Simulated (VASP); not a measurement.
# From one sheet to two: 1T-CdCl2 monolayer, part 9 of 9

What are the lattice, gap and band positions of 1T-CdCl2 monolayer, and what does a second sheet change?

VASP 6.6.1, plane waves and PAW; the level of theory is named at each step.

So far, gap on the k-mesh (eV): step 2 (relaxing the monolayer) 4.67; step 3 (a second relaxation) 4.66; step 5 (the slab in a field, field -0.1) 4.66; step 8 (a rigid stacking) 4.42; step 13 (relaxing the bilayer) 4.42.

## (14) Levels and bands of the bilayer

Level of this step: r2SCAN with rVV10; plane waves and PAW (Cd, Cl) (VASP).

The same static run as for one sheet shows what the neighbour does to the levels.

Contents of INCAR:

```
SYSTEM = CdCl2
PREC = Normal
ENCUT = 360
EDIFF = 1E-06
NELM = 120
ISMEAR = 0
SIGMA = 0.03
LREAL = .FALSE.
ALGO = Normal
METAGGA = R2SCAN
LUSE_VDW = .TRUE.
IVDW_NL = 2
BPARAM = 11.95
CPARAM = 0.0093
LASPH = .TRUE.
NBANDS = 32
LORBIT = 11
LWAVE = .FALSE.
LCHARG = .FALSE.
KPAR = 4
IDIPOL = 3
LDIPOL = .TRUE.
DIPOL = 0.5 0.5 0.5
LVHAR = .TRUE.
LVACPOTAV = .TRUE.
NEDOS = 1500
```

Contents of POSCAR:

```
CdCl2
1.0
    3.8125376227      0.0000000000      0.0000000000
   -1.9062688113      3.3017544342      0.0000000000
    0.0000000000      0.0000000000     25.9339943376
Cd Cl
2 4
Direct
    0.0000000000      0.0000000000      0.3857216142
    0.6666666700      0.3333333300      0.6142783858
    0.3333333300      0.6666666700      0.3293951136
    0.6666666700      0.3333333300      0.4419282173
    0.0000000000      0.0000000000      0.5580717827
    0.3333333300      0.6666666700      0.6706048864
```

Contents of KPOINTS:

```
Automatic mesh
0
Gamma
9 9 1
0 0 0
```

Contents of KPOINTS_OPT:

```
Line mode
14
Line-mode
Reciprocal
  0.00000000   0.00000000   0.00000000 GAMMA
  0.50000000   0.00000000   0.00000000 M

  0.50000000   0.00000000   0.00000000 M
  0.33333333   0.33333333   0.00000000 K

  0.33333333   0.33333333   0.00000000 K
  0.00000000   0.00000000   0.00000000 GAMMA
```

Potentials, in the order of the species: Cd and Cl (PBE family, release 64).

Run with:

```sh
$ mpirun -np 4 vasp_std
```

The program printed:

```text
[... set-up lines as in an earlier step ...]
 entering main loop
       N       E                     dE             d eps       ncg     rms          rms(c)
Total rVV10 correction in eV:      1.6805575    58.4703521
Total rVV10 correction in eV:      1.6805575    58.4703521
Total rVV10 correction in eV:      1.6805575    58.4703521
Total rVV10 correction in eV:      1.6805575    58.4703521
DAV:   1     0.324126525916E+03    0.32413E+03   -0.18581E+04   776   0.997E+02
DAV:   2    -0.428262910554E+02   -0.36695E+03   -0.36095E+03  1056   0.278E+02
DAV:   3    -0.844771536770E+02   -0.41651E+02   -0.41467E+02   832   0.953E+01
DAV:   4    -0.853092644934E+02   -0.83211E+00   -0.83036E+00   952   0.149E+01
DAV:   5    -0.853280803139E+02   -0.18816E-01   -0.18814E-01   920   0.225E+00    0.111E+01
Total rVV10 correction in eV:      1.6994870    58.4733149
Total rVV10 correction in eV:      1.6994870    58.4733149
Total rVV10 correction in eV:      1.6994870    58.4733149
Total rVV10 correction in eV:      1.6994870    58.4733149
DAV:   6    -0.707073594308E+02    0.14621E+02   -0.84700E+00   984   0.342E+01    0.132E+01
Total rVV10 correction in eV:      1.7003162    58.4745284
Total rVV10 correction in eV:      1.7003162    58.4745284
Total rVV10 correction in eV:      1.7003162    58.4745284
Total rVV10 correction in eV:      1.7003162    58.4745284
DAV:   7    -0.706956762238E+02    0.11683E-01   -0.56594E-01   920   0.518E+00    0.124E+01
Total rVV10 correction in eV:      1.7051028    58.4756543
Total rVV10 correction in eV:      1.7051028    58.4756543
Total rVV10 correction in eV:      1.7051028    58.4756543
Total rVV10 correction in eV:      1.7051028    58.4756543
DAV:   8    -0.707673697611E+02   -0.71694E-01   -0.82282E-02   960   0.310E+00    0.108E+01
Total rVV10 correction in eV:      1.7434522    58.4827241
Total rVV10 correction in eV:      1.7434522    58.4827241
Total rVV10 correction in eV:      1.7434522    58.4827241
Total rVV10 correction in eV:      1.7434522    58.4827241
DAV:   9    -0.707984135909E+02   -0.31044E-01   -0.68895E-01   912   0.818E+00    0.914E+00
Total rVV10 correction in eV:      1.7469539    58.4815359
Total rVV10 correction in eV:      1.7469539    58.4815359
Total rVV10 correction in eV:      1.7469539    58.4815359
Total rVV10 correction in eV:      1.7469539    58.4815359
DAV:  10    -0.707285847977E+02    0.69829E-01   -0.55034E-02   992   0.215E+00    0.811E+00
Total rVV10 correction in eV:      1.7416482    58.4783965
Total rVV10 correction in eV:      1.7416482    58.4783965
Total rVV10 correction in eV:      1.7416482    58.4783965
Total rVV10 correction in eV:      1.7416482    58.4783965
DAV:  11    -0.706810516073E+02    0.47533E-01   -0.57396E-02   896   0.219E+00    0.563E+00
Total rVV10 correction in eV:      1.7373017    58.4757961
Total rVV10 correction in eV:      1.7373017    58.4757961
Total rVV10 correction in eV:      1.7373017    58.4757961
Total rVV10 correction in eV:      1.7373017    58.4757961
DAV:  12    -0.706592448392E+02    0.21807E-01   -0.43282E-02   904   0.168E+00    0.341E+00
Total rVV10 correction in eV:      1.7351503    58.4742783
Total rVV10 correction in eV:      1.7351503    58.4742783
Total rVV10 correction in eV:      1.7351503    58.4742783
Total rVV10 correction in eV:      1.7351503    58.4742783
DAV:  13    -0.706541174211E+02    0.51274E-02   -0.14131E-02   896   0.788E-01    0.205E+00
Total rVV10 correction in eV:      1.7336452    58.4731708
Total rVV10 correction in eV:      1.7336452    58.4731708
Total rVV10 correction in eV:      1.7336452    58.4731708
Total rVV10 correction in eV:      1.7336452    58.4731708
DAV:  14    -0.706518249521E+02    0.22925E-02   -0.48318E-03   952   0.522E-01    0.117E+00
Total rVV10 correction in eV:      1.7324680    58.4722630
Total rVV10 correction in eV:      1.7324680    58.4722630
Total rVV10 correction in eV:      1.7324680    58.4722630
Total rVV10 correction in eV:      1.7324680    58.4722630
DAV:  15    -0.706514102335E+02    0.41472E-03   -0.26456E-03   936   0.351E-01    0.584E-01
Total rVV10 correction in eV:      1.7311972    58.4713724
Total rVV10 correction in eV:      1.7311972    58.4713724
Total rVV10 correction in eV:      1.7311972    58.4713724
Total rVV10 correction in eV:      1.7311972    58.4713724
DAV:  16    -0.706514788376E+02   -0.68604E-04   -0.17521E-03   976   0.323E-01    0.276E-02
Total rVV10 correction in eV:      1.7312141    58.4712010
Total rVV10 correction in eV:      1.7312141    58.4712010
Total rVV10 correction in eV:      1.7312141    58.4712010
Total rVV10 correction in eV:      1.7312141    58.4712010
DAV:  17    -0.706515221747E+02   -0.43337E-04   -0.20221E-04   936   0.108E-01    0.320E-02
Total rVV10 correction in eV:      1.7311434    58.4710723
Total rVV10 correction in eV:      1.7311434    58.4710723
Total rVV10 correction in eV:      1.7311434    58.4710723
Total rVV10 correction in eV:      1.7311434    58.4710723
DAV:  18    -0.706515581752E+02   -0.36001E-04   -0.18471E-05   928   0.431E-02    0.148E-02
Total rVV10 correction in eV:      1.7310709    58.4709119
Total rVV10 correction in eV:      1.7310709    58.4709119
Total rVV10 correction in eV:      1.7310709    58.4709119
Total rVV10 correction in eV:      1.7310709    58.4709119
DAV:  19    -0.706515874273E+02   -0.29252E-04   -0.10745E-05   920   0.276E-02    0.312E-02
Total rVV10 correction in eV:      1.7311266    58.4708195
Total rVV10 correction in eV:      1.7311266    58.4708195
Total rVV10 correction in eV:      1.7311266    58.4708195
Total rVV10 correction in eV:      1.7311266    58.4708195
DAV:  20    -0.706515905503E+02   -0.31229E-05   -0.38998E-06   752   0.169E-02    0.854E-03
Total rVV10 correction in eV:      1.7311025    58.4706818
Total rVV10 correction in eV:      1.7311025    58.4706818
Total rVV10 correction in eV:      1.7311025    58.4706818
Total rVV10 correction in eV:      1.7311025    58.4706818
DAV:  21    -0.706516135764E+02   -0.23026E-04   -0.25514E-06   696   0.172E-02    0.155E-02
Total rVV10 correction in eV:      1.7311470    58.4706377
Total rVV10 correction in eV:      1.7311470    58.4706377
Total rVV10 correction in eV:      1.7311470    58.4706377
Total rVV10 correction in eV:      1.7311470    58.4706377
DAV:  22    -0.706516018433E+02    0.11733E-04   -0.15866E-06   632   0.139E-02    0.232E-03
Total rVV10 correction in eV:      1.7311422    58.4706188
Total rVV10 correction in eV:      1.7311422    58.4706188
Total rVV10 correction in eV:      1.7311422    58.4706188
Total rVV10 correction in eV:      1.7311422    58.4706188
DAV:  23    -0.706516050564E+02   -0.32131E-05   -0.34295E-07   584   0.525E-03    0.387E-03
Total rVV10 correction in eV:      1.7311640    58.4706058
Total rVV10 correction in eV:      1.7311640    58.4706058
Total rVV10 correction in eV:      1.7311640    58.4706058
Total rVV10 correction in eV:      1.7311640    58.4706058
DAV:  24    -0.706516012299E+02    0.38264E-05   -0.64278E-07   568   0.765E-03    0.407E-03
Total rVV10 correction in eV:      1.7311617    58.4705990
Total rVV10 correction in eV:      1.7311617    58.4705990
Total rVV10 correction in eV:      1.7311617    58.4705990
Total rVV10 correction in eV:      1.7311617    58.4705990
DAV:  25    -0.706516019420E+02   -0.71210E-06   -0.14727E-07   600   0.332E-03
 [... a notice as in an earlier step ...]

Total rVV10 correction in eV:      1.7311611    58.4705849
Total rVV10 correction in eV:      1.7311611    58.4705849
Total rVV10 correction in eV:      1.7311611    58.4705849
Total rVV10 correction in eV:      1.7311611    58.4705849
Total rVV10 correction in eV:      1.7311630    58.4705923
Total rVV10 correction in eV:      1.7311630    58.4705923
Total rVV10 correction in eV:      1.7311630    58.4705923
Total rVV10 correction in eV:      1.7311630    58.4705923
   1 F= -.70651602E+02 E0= -.70651602E+02  d E =-.455070E-11
 Start KPOINTS_OPT (optional k-point list driver)
k-point batch [1-12\42]
       N       E                     dE             ncg
DAV:   1    -0.124797894028E+04   -0.68259E+04      800
DAV:   2    -0.570532555681E+04   -0.44573E+04     1072
DAV:   3    -0.619160005357E+04   -0.48627E+03      824
DAV:   4    -0.620031430714E+04   -0.87143E+01      928
DAV:   5    -0.620053079225E+04   -0.21649E+00      888
DAV:   6    -0.620053911541E+04   -0.83232E-02      936
DAV:   7    -0.620053948749E+04   -0.37209E-03      904
DAV:   8    -0.620053950547E+04   -0.17974E-04      944
DAV:   9    -0.620053950624E+04   -0.76814E-06      616
[...]
k-point batch [37-42\42]
       N       E                     dE             ncg
DAV:   1     0.555567910941E+04   -0.15517E+04      416
DAV:   2     0.339103195056E+04   -0.21646E+04      528
DAV:   3     0.315875787816E+04   -0.23227E+03      424
DAV:   4     0.315469584530E+04   -0.40620E+01      464
DAV:   5     0.315459378994E+04   -0.10206E+00      416
DAV:   6     0.315458991773E+04   -0.38722E-02      480
DAV:   7     0.315458973939E+04   -0.17834E-03      440
DAV:   8     0.315458973038E+04   -0.90133E-05      488
DAV:   9     0.315458973004E+04   -0.33663E-06      312
```

Elapsed: 2.5 min, on 4 MPI ranks of Intel Xeon 6975P-C (Granite Rapids), shared host; peak memory 1.5 GiB.

Parts of OUTCAR (step 14):

```text
   NELECT =      52.0000    total number of electrons

 E-fermi :  -4.7373

 k-point     1 :       0.0000    0.0000    0.0000
  band No.  band energies     occupation
    ...
     22      -5.3349      2.00000
     23      -4.9168      2.00000
     24      -4.9168      2.00000
     25      -4.8659      2.00000
     26      -4.8659      2.00000
     27      -0.4495      0.00000
     28       0.0769      0.00000
     29       2.0638      0.00000
     30       2.0709      0.00000
     31       3.4515      0.00000
    ...

  Total       -0.0058209     -0.0058209     -0.4432594     -0.0000000      0.0000000      0.0000000
  in kB       -0.0285676     -0.0285676     -2.1754053     -0.0000000      0.0000000      0.0000000
  external PRESSURE =      -0.7441802 kB  Pullay stress =       0.0000000 kB

 POSITION                                       TOTAL-FORCE (eV/Angst)
 -----------------------------------------------------------------------------------
      0.00000      0.00000     10.00330        -0.000000     -0.000000      0.003195
      1.90627      1.10058     15.93069         0.000000      0.000000     -0.003195
     -0.00000      2.20117      8.54253        -0.000000      0.000000     -0.001879
      1.90627      1.10058     11.46096         0.000000     -0.000000     -0.000304
      0.00000      0.00000     14.47303         0.000000      0.000000      0.000304
     -0.00000      2.20117     17.39146         0.000000     -0.000000      0.001879
 -----------------------------------------------------------------------------------
    total drift:                                0.000012     -0.000007      0.000009

  FREE ENERGIE OF THE ION-ELECTRON SYSTEM (eV)
  ---------------------------------------------------
  free  energy   TOTEN  =       -70.6516019420 eV

  energy  without entropy=      -70.6516019420  energy(sigma->0) =      -70.65160194

 vacuum level on the upper side and lower side of the slab         3.454         3.454

[... 10 parts as in an earlier step ...]

[... 8 further parts left out ...]
```

Numbers from this step:

| Property | Result |
| --- | --- |
| electronic cycles | 25 |
| Fermi energy | -4.737 eV |
| least gap on mesh and path | 4.416 eV |
| least direct gap on mesh and path | 4.416 eV |
| vacuum levels | 3.454, 3.454 eV |
| ionisation potentials of the upper and lower face | 8.320, 8.320 eV |
| electron affinities of the upper and lower face | 3.904, 3.904 eV |

Electronic bands along the path, in eV, zero at the valence-band top; v1 is the highest filled band, c1 the lowest empty one:

| point | v4 | v3 | v2 | v1 | c1 | c2 | c3 | c4 |
| --- | --- | --- | --- | --- | --- | --- | --- | --- |
| Γ | -0.05 | -0.05 | 0.00 | 0.00 | 4.42 | 4.94 | 6.93 | 6.94 |
| 0.54 of the way | -0.62 | -0.19 | -0.13 | -0.04 | 5.60 | 5.66 | 7.70 | 8.13 |
| M | -0.40 | -0.17 | -0.09 | -0.06 | 5.28 | 5.57 | 7.49 | 7.90 |
| 0.54 of the way | -0.43 | -0.43 | -0.25 | -0.14 | 5.69 | 5.89 | 8.25 | 8.61 |
| K | -0.44 | -0.36 | -0.36 | -0.29 | 6.01 | 6.01 | 8.91 | 9.13 |
| 0.54 of the way | -0.46 | -0.40 | -0.28 | -0.10 | 5.69 | 5.74 | 8.41 | 8.51 |
| Γ | -0.05 | -0.05 | 0.00 | 0.00 | 4.42 | 4.94 | 6.93 | 6.94 |

Of the projections kept (Cd, Cl), the largest for each band there; the rest of the weight can lie on other orbitals:

| point | v4 | v3 | v2 | v1 | c1 | c2 | c3 | c4 |
| --- | --- | --- | --- | --- | --- | --- | --- | --- |
| Γ | Cl 0.87 | Cl 0.87 | Cl 0.87 | Cl 0.87 | Cd 0.51 | Cl 0.52 | Cd 0.66 | Cd 0.60 |
| M | Cl 0.87 | Cl 0.87 | Cl 0.89 | Cl 0.88 | Cd 0.69 | Cd 0.66 | Cd 0.53 | Cd 0.52 |
| K | Cl 0.89 | Cl 0.89 | Cl 0.89 | Cl 0.89 | Cd 0.61 | Cd 0.61 | Cd 0.57 | Cl 0.51 |
| Γ | Cl 0.87 | Cl 0.87 | Cl 0.87 | Cl 0.87 | Cd 0.51 | Cl 0.52 | Cd 0.66 | Cd 0.60 |

Zero at the Fermi level. Planar average of the electrostatic potential against height:

| height (Å) | planar average of the electrostatic potential (eV) |
| --- | --- |
| 0 | 8.19 |
| 1 | 8.19 |
| 2 | 8.19 |
| 3 | 8.19 |
| 4 | 8.19 |
| 5 | 8.19 |
| 6 | 8.19 |
| 7 | 8.01 |
| 8 | 1.69 |
| 9 | -2.87 |
| 10 | -0.210 |
| 11 | -2.85 |
| 12 | 1.64 |
| 13 | 7.81 |
| 14 | 0.317 |
| 15 | -2.07 |
| 16 | -0.202 |
| 17 | -3.64 |
| 18 | 2.93 |
| 19 | 8.05 |
| 20 | 8.19 |
| 21 | 8.19 |
| 22 | 8.19 |
| 23 | 8.19 |
| 24 | 8.19 |
| 25 | 8.19 |

Density of states in the PAW spheres, an atom over height of the layer and energy from the Fermi level.

Ten even steps from '0' (0.00 states/eV) to '9' (2.42 states/eV), each cell a mean:
```
000000
000000
203302
829928
816618
403304
303303
504405
515515
303303
202202
102201
202202
112211
222222
223322
000000
000000
000000
000000
000000
000000
```
Columns: height of the layer (Å) from 8.5 to 17.4 (not evenly spaced); rows upwards: energy from the Fermi level (eV) from -4.9 to 0.5.

The map of layer states is cut here 0.5 eV above the Fermi level, so it leaves out the states above that, and it starts at -5 eV, leaving out a taller peak below that would set the scale.

The vacuum level lies 8.32 eV above the highest filled level at the upper face; both faces agree, as the slab has next to no dipole.

The program found no field-free point at its default tolerance, but its printed level agrees with the flat part of the planar average.

## (15) Derived quantities

This step: monolayer and bilayer, r2SCAN + rVV10; plane waves and PAW (VASP 6.6.1).

This step runs nothing: it gathers the runs above.

Numbers from this step:

```yaml
polarisability_per_area_of_the_slab_or_monolayer: 0.3130 Å
gap_with_spin_orbit: 4.634 eV
binding_energy: -11.63 meV/Å²
interlayer_gap: 3.012 Å
bilayer_gap: 4.416 eV
bilayer_level_below_vacuum: 8.320 eV
lattice_a: 3.813 Å
lattice_b: 3.813 Å
thickness: 2.917 Å
monolayer_gap: 4.659 eV
ionisation_potential_at_the_upper_face: 8.335 eV
```

VASP counts both for electrons: a positive EFIELD is a field along -c, and a positive dipole, in electrons times A, points along -c. Field, by row:

| EFIELD (eV/Å) | dipole along z of the monolayer (e Å) | energy change of the monolayer (eV) |
| --- | --- | --- |
| -0.1 | -0.02736 | -0.001381 |
| 0 | 0 | 0 |
| 0.1 | 0.02737 | -0.001381 |

Rigid sheets, 3.1 Å apart. Stackings, by row:

| stacking | energy above the lowest (meV/Å²) |
| --- | --- |
| same orientation, shift 0.67 0.33 | 0 |
| turned by 180 degrees, shift 0.33 0.67 | 0.1023 |
| same orientation, shift 0.00 0.00 | 0.2168 |
| same orientation, shift 0.33 0.67 | 10.92 |
| turned by 180 degrees, shift 0.00 0.00 | 10.95 |

The polarisability is the slope of the dipole against the field, as a volume for each unit of area.

## (16) What came out

| Quantity | Value |
| --- | --- |
| lattice a | 3.81 Å |
| monolayer gap | 4.66 eV |
| gap with spin orbit | 4.63 eV |
| binding energy | -11.6 meV/Å² |
| interlayer gap | 3.01 Å |
| bilayer gap | 4.42 eV |
| polarisability per area of the slab or monolayer | 0.313 Å |

The monolayer relaxes to a = 3.813 Å and has a gap of 4.66 eV (4.63 eV with spin-orbit coupling). The ionisation potential is 8.34 eV at both faces. Of 5 rigid stackings the lowest has the upper sheet in the same orientation and shifted by (0.67, 0.33) in cell vectors, and the highest lies 11.0 meV/Å² above it. Relaxed, the sheets lie 3.01 Å apart and bind by 11.6 meV/Å². The next stacking lies close, and only the lowest was relaxed, so the order could change. The second sheet narrows the gap, to 4.42 eV. All runs are without spin polarisation. The bilayer keeps the monolayer's lattice, and only high-symmetry stackings were tried. Semilocal gaps are too small. Levels against the vacuum, binding and the bilayer's gap are without spin-orbit coupling.

[Lines on the potential files, build, host, timing and source positions are cut from VASP's logs without a mark.]

[Logs are printed without paths, hosts, clocks, repeated set-up lines and the standing remarks that a program may print on its own settings, such as how far it seeks lower states.]

[Hosts, paths, dates, database ids (printed as entryN), source tags and the programs' standing remarks are cut or masked in the printed files.]

[Runs that stopped without an error message from VASP are left out.]

[In band tables of VASP the shares of atoms and orbitals are scaled to a sum of 1 inside the atoms' spheres.]
